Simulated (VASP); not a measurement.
All values below come from LDA (Ceperley-Alder, Perdew-Zunger), VASP's LDA PAW potentials (set 64) (plane waves; VASP).

VASP ran on this input.

### KPOINTS
```
Automatic mesh
0
Gamma
4 4 4
0 0 0
```

### POSCAR
```
La3Ga
1
    5.6600000000     0.0000000000     0.0000000000
    0.0000000000     5.6600000000     0.0000000000
    0.0000000000     0.0000000000     5.6600000000
La Ga
3 1
Direct
  0.0000000000   0.5000000000   0.5000000000
  0.5000000000   0.0000000000   0.5000000000
  0.5000000000   0.5000000000   0.0000000000
  0.0000000000   0.0000000000   0.0000000000
```

INCAR:
```
SYSTEM = La3Ga
PREC = Accurate
ENCUT = 300
EDIFF = 1E-6
NELM = 100
ALGO = Normal
LREAL = .FALSE.
LASPH = .TRUE.
ISMEAR = -1
SIGMA = 0.1
LMAXMIX = 6
LWAVE = .FALSE.
LCHARG = .FALSE.
ISIF = 2
```

POTCAR, in this order: La Ga_d (LDA.64 set). Program: vasp_std.

What VASP printed:

### OUTCAR
```
 ion  position               nearest neighbor table
   1  0.000  0.500  0.500-
   2  0.500  0.000  0.500-
   3  0.500  0.500  0.000-
   4  0.000  0.000  0.000-
  LATTYP: Found a simple cubic cell.
 ALAT       =     5.6600000000
 Subroutine PRICEL returns:
 Original cell was already a primitive cell.
 Subroutine GETGRP returns: Found 48 space group operations
The static configuration has the point symmetry O_h .
The dynamic configuration has the point symmetry O_h .
 Subroutine INISYM returns: Found 48 space group operations
 Subroutine IBZKPT returns following result:
 Found     10 irreducible k-points:

 Following reciprocal coordinates:
            Coordinates               Weight
  0.000000  0.000000  0.000000      1.000000
  0.250000  0.000000  0.000000      6.000000
  0.500000  0.000000  0.000000      3.000000
  0.250000  0.250000  0.000000     12.000000
  0.500000  0.250000  0.000000     12.000000
  0.500000  0.500000  0.000000      3.000000
  0.250000  0.250000  0.250000      8.000000
  0.500000  0.250000  0.250000     12.000000
  0.500000  0.500000  0.250000      6.000000
  0.500000  0.500000  0.500000      1.000000
   k-points           NKPTS =     10   k-points in BZ     NKDIM =     10   number of bands    NBANDS=     27
   number of dos      NEDOS =    301   number of ions     NIONS =      4
   total plane-waves  NPLWV =  32768
   dimension x,y,z NGX =    32 NGY =   32 NGZ =   32
   dimension x,y,z NGXF=    64 NGYF=   64 NGZF=   64
   ions per type =               3   1
   PREC   = accura    normal or accurate (medium, high low for compatibility)
   ISTART =      0    job   : 0-new  1-cont  2-samecut
   ICHARG =      2    charge: 1-file 2-atom 10-const
   ISPIN  =      1    spin polarized calculation?
   LNONCOLLINEAR =      F non collinear calculations
   LSORBIT =      F    spin-orbit coupling
   INIWAV =      1    electr: 0-lowe 1-rand  2-diag
   ENCUT  =  300.0 eV  22.05 Ry    4.70 a.u.   7.99  7.99  7.99*2*pi/ulx,y,z
   NELM   =    100;   NELMIN=  2; NELMDL= -5     # of ELM steps
   EDIFF  = 0.1E-05   stopping-criterion for ELM
   LREAL  =      F    real-space projection
   NLSPLINE    = F    spline interpolate recip. space projectors
   LMAXMIX     =    6 max onsite mixed and CHGCAR
   VOSKOWN=      0    Vosko Wilk Nusair interpolation
   EDIFFG = 0.1E-04   stopping-criterion for IOM
   NSW    =      0    number of steps for IOM
   NBLOCK =      1;   KBLOCK =      1    inner block; outer block
   IBRION =     -1    ionic relax: 0-MD 1-quasi-New 2-CG
   NFREE  =      0    steps in history (QN), initial steepest desc. (CG)
   ISIF   =      2    stress and relaxation
   ISYM   =      2    0-nonsym 1-usesym 2-fastsym
   TEIN   =    0.0    initial temperature
   TEBEG  =    0.0;   TEEND  =   0.0 temperature during run
   SMASS  =  -3.00    Nose mass-parameter (am)
   PSTRESS=    0.0 pullay stress
   NELECT =      46.0000    total number of electrons
   EFERMI =   0.00;   METHOD = LEGACY
   ISMEAR =    -1;   SIGMA  =   0.10  broadening in eV -4-tet -1-fermi 0-gaus
   IALGO  =     38    algorithm
   LDIAG  =      T    sub-space diagonalisation (order eigenvalues)
   IMIX   =      4    mixing-type and parameters
     AMIX     =   0.40;   BMIX     =  1.00
     AMIX_MAG =   1.60;   BMIX_MAG =  1.00
     AMIN     =   0.10
   GGA     = CA    functional components
   VOSKOWN =     0    Vosko Wilk Nusair interpolation
   LHFCALC =     F    Hartree Fock is set to
   LHFONE  =     F    Hartree Fock one center treatment
   AEXX    =    0.0000 exact exchange contribution
   IVDW    =     0    specifies the selected vdW correction
   LEPSILON=     F    determine dielectric tensor
...
```

### OSZICAR
```
       N       E                     dE             d eps       ncg     rms          rms(c)
DAV:   1     0.505510220037E+03    0.50551E+03   -0.13196E+04   540   0.157E+03
DAV:   2     0.912898067828E+02   -0.41422E+03   -0.40893E+03   908   0.491E+02
DAV:   3    -0.634504165945E+01   -0.97635E+02   -0.96805E+02   788   0.244E+02
DAV:   4    -0.163630121333E+02   -0.10018E+02   -0.98048E+01  1000   0.777E+01
DAV:   5    -0.181299465381E+02   -0.17669E+01   -0.16972E+01  1056   0.279E+01    0.322E+00
DAV:   6    -0.184310473170E+02   -0.30110E+00   -0.43570E+00  1056   0.132E+01    0.203E+00
DAV:   7    -0.184784007802E+02   -0.47353E-01   -0.82731E-01  1040   0.565E+00    0.871E-01
DAV:   8    -0.184852731428E+02   -0.68724E-02   -0.16397E-01  1056   0.253E+00    0.157E-01
DAV:   9    -0.184881348675E+02   -0.28617E-02   -0.35220E-02  1053   0.114E+00    0.121E-01
DAV:  10    -0.184889092316E+02   -0.77436E-03   -0.10638E-02  1016   0.604E-01    0.468E-02
DAV:  11    -0.184891424667E+02   -0.23324E-03   -0.37967E-03   986   0.288E-01    0.318E-02
DAV:  12    -0.184892823137E+02   -0.13985E-03   -0.13894E-03  1080   0.109E-01    0.194E-02
DAV:  13    -0.184893473987E+02   -0.65085E-04   -0.65780E-04   832   0.495E-02    0.874E-03
DAV:  14    -0.184893796146E+02   -0.32216E-04   -0.34543E-04   928   0.354E-02    0.834E-04
DAV:  15    -0.184893974487E+02   -0.17834E-04   -0.17657E-04   568   0.104E-02    0.648E-04
DAV:  16    -0.184894073588E+02   -0.99100E-05   -0.98507E-05   456   0.708E-03    0.136E-04
DAV:  17    -0.184894131712E+02   -0.58124E-05   -0.57807E-05   432   0.509E-03    0.849E-05
DAV:  18    -0.184894164913E+02   -0.33201E-05   -0.33060E-05   408   0.460E-03    0.544E-05
DAV:  19    -0.184894185531E+02   -0.20618E-05   -0.20547E-05   408   0.354E-03    0.354E-05
DAV:  20    -0.184894197813E+02   -0.12282E-05   -0.12248E-05   408   0.320E-03    0.263E-05
DAV:  21    -0.184894205947E+02   -0.81340E-06   -0.81119E-06   408   0.265E-03
   1 F= -.18489421E+02 E0= -.18350495E+02  d E =-.277851E+00
```

OUTCAR:
```
------------------------ aborting loop because EDIFF is reached ----------------------------------------
  FORCE on cell =-STRESS in cart. coord.  units (eV):
  Direction    XX          YY          ZZ          XY          YZ          ZX
  --------------------------------------------------------------------------------------
  Total      -10.3082052    -10.3082052    -10.3082052     -0.0000000      0.0000000     -0.0000000
  in kB      -91.0844718    -91.0844718    -91.0844718     -0.0000000      0.0000000     -0.0000000
  external PRESSURE =     -91.0844718 kB  Pullay stress =       0.0000000 kB
  volume of cell :      181.32
      direct lattice vectors                 reciprocal lattice vectors
     5.660000000  0.000000000  0.000000000     0.176678445  0.000000000  0.000000000
     0.000000000  5.660000000  0.000000000     0.000000000  0.176678445  0.000000000
     0.000000000  0.000000000  5.660000000     0.000000000  0.000000000  0.176678445
 POSITION                                       TOTAL-FORCE (eV/Angst)
 -----------------------------------------------------------------------------------
      0.00000      2.83000      2.83000         0.000000      0.000000      0.000000
      2.83000      0.00000      2.83000         0.000000      0.000000      0.000000
      2.83000      2.83000      0.00000         0.000000      0.000000      0.000000
      0.00000      0.00000      0.00000         0.000000      0.000000      0.000000
 -----------------------------------------------------------------------------------
    total drift:                                0.000000     -0.000000     -0.000000
  FREE ENERGIE OF THE ION-ELECTRON SYSTEM (eV)
  ---------------------------------------------------
  free  energy   TOTEN  =       -18.4894205947 eV

  energy  without entropy=      -18.2115698798  energy(sigma->0) =      -18.35049524
```
(Selected blocks of OUTCAR.)

OUTCAR:
```
 val. band max:        4.4813107742   @ k =   0.5000   0.5000   0.5000

 cond. band min:       4.4874508717   @ k =   0.5000   0.2500   0.0000


 Fermi energy:         4.4814107506

 k-point     1 :       0.0000    0.0000    0.0000
  band No.  band energies     occupation
      1     -28.8506      2.00000
      2     -28.7659      2.00000
      3     -28.7659      2.00000
      4     -12.7120      2.00000
      5     -12.7120      2.00000
      6     -12.7120      2.00000
      7     -12.4121      2.00000
      8     -12.4121      2.00000
      9     -12.4121      2.00000
     10     -12.2108      2.00000
     11     -12.2108      2.00000
     12     -12.2108      2.00000
     13      -9.9687      2.00000
     14      -9.9687      2.00000
     15      -9.9687      2.00000
     16      -9.9668      2.00000
     17      -9.9668      2.00000
     18      -0.9506      2.00000
     19       2.3682      2.00000
     20       3.9356      1.99151
     21       3.9356      1.99151
     22       4.0460      1.97461
     23       4.0460      1.97461
     24       4.0460      1.97461
     25       4.9623      0.01619
     26       4.9623      0.01619
     27       4.9623      0.01619

 k-point     2 :       0.2500    0.0000    0.0000
  band No.  band energies     occupation
      1     -28.8398      2.00000
      2     -28.7767      2.00000
      3     -28.7658      2.00000
      4     -12.6731      2.00000
      5     -12.6731      2.00000
      6     -12.6491      2.00000
      7     -12.4277      2.00000
      8     -12.4277      2.00000
      9     -12.4175      2.00000
     10     -12.2920      2.00000
     11     -12.2385      2.00000
     12     -12.2385      2.00000
     13      -9.9687      2.00000
     14      -9.9680      2.00000
     15      -9.9680      2.00000
     16      -9.9664      2.00000
     17      -9.9662      2.00000
     18      -0.7551      2.00000
     19       2.5620      2.00000
     20       3.4439      1.99994
     21       4.0785      1.96505
...
```

At this cut-off the stress carries a Pulay error, which pulls relaxed volumes low.

The structure comes from a measured La3Ga entry of the Crystallography Open Database, whose conditions weren't checked. The cell was not relaxed at this level. The run is one of a series of settings (GGA removed, POTCAR La Ga_d (LDA.64 set) against the base run), some of them coarse on purpose.
